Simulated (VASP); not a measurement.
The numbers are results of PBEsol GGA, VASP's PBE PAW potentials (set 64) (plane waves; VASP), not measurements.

The input files of a VASP run:

**KPOINTS**
```
k-points along high-symmetry lines
8
Line-mode
Reciprocal
  0.000000   0.000000   0.000000 ! GAMMA
 -0.500000  -0.500000   0.000000 ! Y

 -0.500000  -0.500000   0.000000 ! Y
 -0.625000  -0.375000   0.000000 ! C_0

 -0.375000   0.375000   0.000000 ! SIGMA_0
  0.000000   0.000000   0.000000 ! GAMMA

  0.000000   0.000000   0.000000 ! GAMMA
  0.500000   0.500000   0.500000 ! Z

  0.500000   0.500000   0.500000 ! Z
  0.125000   0.875000   0.500000 ! A_0

 -0.125000   0.125000   0.500000 ! E_0
  0.000000   0.000000   0.500000 ! T

  0.000000   0.000000   0.500000 ! T
 -0.500000  -0.500000   0.000000 ! Y

  0.000000   0.000000   0.000000 ! GAMMA
 -0.500000   0.000000   0.000000 ! S

 -0.500000   0.000000   0.000000 ! S
  0.000000   0.500000   0.500000 ! R

  0.000000   0.500000   0.500000 ! R
  0.500000   0.500000   0.500000 ! Z

  0.500000   0.500000   0.500000 ! Z
  0.000000   0.000000   0.500000 ! T
```

INCAR:
```
ALGO = Normal
EDIFF = 1E-7
ENCUT = 400
GGA = PS
ICHARG = 11
ISMEAR = 0
LASPH = .TRUE.
LCHARG = .FALSE.
LMAXMIX = 4
LORBIT = 11
LREAL = .FALSE.
LWAVE = .FALSE.
NELM = 100
PREC = Accurate
SIGMA = 0.05
SYSTEM = CdZn3Te4
```

POSCAR:
```
CdZn3Te4
1
   -0.0047037832     6.1712770264     6.1753779958
    6.1712770264    -0.0047037832     6.1753779958
    3.0832866215     3.0832866215     0.0000000000
Zn Te Cd
3 4 1
Direct
  0.0005918276   0.0005918276   0.9988163448
  0.0017193821   0.4985311223   0.9997494957
  0.4985311223   0.0017193821   0.9997494957
  0.1251307065   0.1251307065   0.2497385872
  0.1104069013   0.6297255664   0.2598675323
  0.6297255664   0.1104069013   0.2598675323
  0.6353233373   0.6353233373   0.2293533252
  0.4985711566   0.4985711566   0.0028576869
```

POTCAR, in this order: Zn Te Cd (PBE.64 set). Program: vasp_std. Read from the step before: CHGCAR.

Output

File OSZICAR:
```
       N       E                     dE             d eps       ncg     rms          rms(c)
DAV:   1     0.453683569471E+03    0.45368E+03   -0.27781E+04  7568   0.141E+03
DAV:   2     0.225277395767E+02   -0.43116E+03   -0.42068E+03  7851   0.348E+02
DAV:   3    -0.206199278141E+02   -0.43148E+02   -0.42247E+02  8583   0.114E+02
DAV:   4    -0.219201319129E+02   -0.13002E+01   -0.12962E+01  8554   0.182E+01
DAV:   5    -0.219505971689E+02   -0.30465E-01   -0.30461E-01  9638   0.257E+00
DAV:   6    -0.219510363567E+02   -0.43919E-03   -0.43918E-03  8691   0.320E-01
DAV:   7    -0.219510530304E+02   -0.16674E-04   -0.16673E-04  9969   0.568E-02
DAV:   8    -0.219510536753E+02   -0.64489E-06   -0.64499E-06  8090   0.974E-03
DAV:   9    -0.219510537111E+02   -0.35809E-07   -0.35885E-07  7116   0.218E-03
   1 F= -.21951054E+02 E0= -.21951054E+02  d E =-.350985E-12
```

### OUTCAR
```
 val. band max:        3.0122519554   @ k =   0.0000   0.0000   0.0000

 cond. band min:       3.9332995464   @ k =   0.0000   0.0000   0.0000



 k-point     1 :       0.0000    0.0000    0.0000
  band No.  band energies     occupation
      1      -8.7816      2.00000
      2      -8.0399      2.00000
      3      -7.9694      2.00000
      4      -7.7372      2.00000
      5      -5.3022      2.00000
      6      -5.1735      2.00000
      7      -5.1386      2.00000
      8      -5.1000      2.00000
      9      -5.0716      2.00000
     10      -3.9559      2.00000
     11      -3.9440      2.00000
     12      -3.9435      2.00000
     13      -3.8995      2.00000
     14      -3.8786      2.00000
     15      -3.8560      2.00000
     16      -3.8478      2.00000
     17      -3.7515      2.00000
     18      -3.7477      2.00000
     19      -3.7415      2.00000
     20      -3.7385      2.00000
     21      -3.7215      2.00000
     22      -3.6659      2.00000
     23      -3.6515      2.00000
     24      -3.5747      2.00000
     25      -2.1719      2.00000
     26      -2.1680      2.00000
     27      -1.8648      2.00000
     28       0.7849      2.00000
     29       0.7962      2.00000
     30       1.9536      2.00000
     31       2.0302      2.00000
     32       2.0711      2.00000
     33       2.1617      2.00000
     34       2.9512      2.00000
     35       2.9552      2.00000
     36       3.0123      2.00000
     37       3.9333      0.00000
     38       4.6391      0.00000
     39       4.7504      0.00000
     40       5.2347      0.00000
     41       5.3105      0.00000
     42       7.3299      0.00000
     43       7.3344      0.00000

 k-point     2 :      -0.0714   -0.0714    0.0000
  band No.  band energies     occupation
      1      -8.7711      2.00000
      2      -8.0405      2.00000
      3      -7.9717      2.00000
      4      -7.7505      2.00000
      5      -5.3020      2.00000
      6      -5.1750      2.00000
...
```

The density is held fixed in this step, so its total energy and stress have no physical meaning. Unless said otherwise, spin-orbit coupling is left out, though it shifts the bands of the heavy elements here.

The structure was generated: CdZn3Te4 was put into an ordered model structure (Amm2), which need not be its known phase. It was relaxed first.
